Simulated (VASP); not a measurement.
Computed with PBE GGA, VASP's PBE PAW potentials (set 64) (plane waves; VASP).

VASP input:

### INCAR
```
ALGO = Normal
EDIFF = 1E-6
ENCUT = 300
GGA = PE
ISIF = 2
ISMEAR = -1
LASPH = .TRUE.
LCHARG = .FALSE.
LREAL = .FALSE.
LWAVE = .FALSE.
NELM = 100
PREC = Accurate
SIGMA = 0.05
SYSTEM = Na2S
```

KPOINTS:
```
Regular mesh
0
Gamma
5 5 5
0 0 0
```

POSCAR:
```
Na2S
1
    0.0000000000     3.2491550000     3.2491550000
    3.2491550000     0.0000000000     3.2491550000
    3.2491550000     3.2491550000     0.0000000000
Na S
2 1
Direct
  0.2409800000   0.2494460000   0.2600160000
  0.7462590000   0.7420130000   0.7526860000
  0.0127610000   0.0085410000  -0.0127020000
```

POTCAR, in this order: Na_pv S (PBE.64 set). Program: vasp_std.

Output

File OSZICAR:
```
       N       E                     dE             d eps       ncg     rms          rms(c)
DAV:   1     0.119166625578E+03    0.11917E+03   -0.83519E+03  1810   0.104E+03
DAV:   2    -0.248181710966E+01   -0.12165E+03   -0.11897E+03  1992   0.305E+02
DAV:   3    -0.106804237525E+02   -0.81986E+01   -0.81744E+01  2180   0.845E+01
DAV:   4    -0.107989519835E+02   -0.11853E+00   -0.11846E+00  2154   0.110E+01
DAV:   5    -0.108014867784E+02   -0.25348E-02   -0.25347E-02  2208   0.149E+00    0.377E+00
DAV:   6    -0.999318230110E+01    0.80830E+00   -0.17619E+00  1964   0.659E+00    0.307E+00
DAV:   7    -0.993832329589E+01    0.54859E-01   -0.24285E-01  1974   0.251E+00    0.198E+00
DAV:   8    -0.994696995600E+01   -0.86467E-02   -0.17203E-02  1848   0.125E+00    0.535E-01
DAV:   9    -0.994711099329E+01   -0.14104E-03   -0.10614E-03  2280   0.270E-01    0.310E-01
DAV:  10    -0.994872713860E+01   -0.16161E-02   -0.22776E-03  1764   0.292E-01    0.792E-02
DAV:  11    -0.994877413034E+01   -0.46992E-04   -0.96713E-05  2052   0.102E-01    0.321E-02
DAV:  12    -0.994878972474E+01   -0.15594E-04   -0.47943E-05  1800   0.375E-02    0.279E-02
DAV:  13    -0.994878867779E+01    0.10470E-05   -0.46456E-06  2052   0.136E-02    0.632E-03
DAV:  14    -0.994878857789E+01    0.99902E-07   -0.61885E-07  1442   0.489E-03
   1 F= -.99487886E+01 E0= -.99487886E+01  d E =-.540023E-10
```

**OUTCAR**
```
------------------------ aborting loop because EDIFF is reached ----------------------------------------
  FORCE on cell =-STRESS in cart. coord.  units (eV):
  Direction    XX          YY          ZZ          XY          YZ          ZX
  --------------------------------------------------------------------------------------
  Total        0.4628190      0.4598613      0.4038731     -0.0101616     -0.0793896     -0.0338814
  in kB       10.8088751     10.7397990      9.4322267     -0.2373179     -1.8540978     -0.7912814
  external PRESSURE =      10.3269669 kB  Pullay stress =       0.0000000 kB
  volume of cell :       68.60
      direct lattice vectors                 reciprocal lattice vectors
     0.000000000  3.249155000  3.249155000    -0.153886164  0.153886164  0.153886164
     3.249155000  0.000000000  3.249155000     0.153886164 -0.153886164  0.153886164
     3.249155000  3.249155000  0.000000000     0.153886164  0.153886164 -0.153886164
 POSITION                                       TOTAL-FORCE (eV/Angst)
 -----------------------------------------------------------------------------------
      1.65532      1.62781      1.59347        -0.110521     -0.032917      0.152315
      4.85651      4.87030      4.83563         0.042002      0.008921      0.171261
      3.23564      3.24935      0.06921         0.068519      0.023996     -0.323575
 -----------------------------------------------------------------------------------
    total drift:                                0.000450     -0.000379     -0.000635
  FREE ENERGIE OF THE ION-ELECTRON SYSTEM (eV)
  ---------------------------------------------------
  free  energy   TOTEN  =        -9.9487885779 eV

  energy  without entropy=       -9.9487885778  energy(sigma->0) =       -9.94878858
```
(Selected blocks of OUTCAR.)

At this cut-off the stress carries a Pulay error, which pulls relaxed volumes low.

The structure comes from a computed database's Na2S entry; how it stands against other phases isn't given here. The cell was not relaxed at this level, atoms are displaced from their ideal sites.
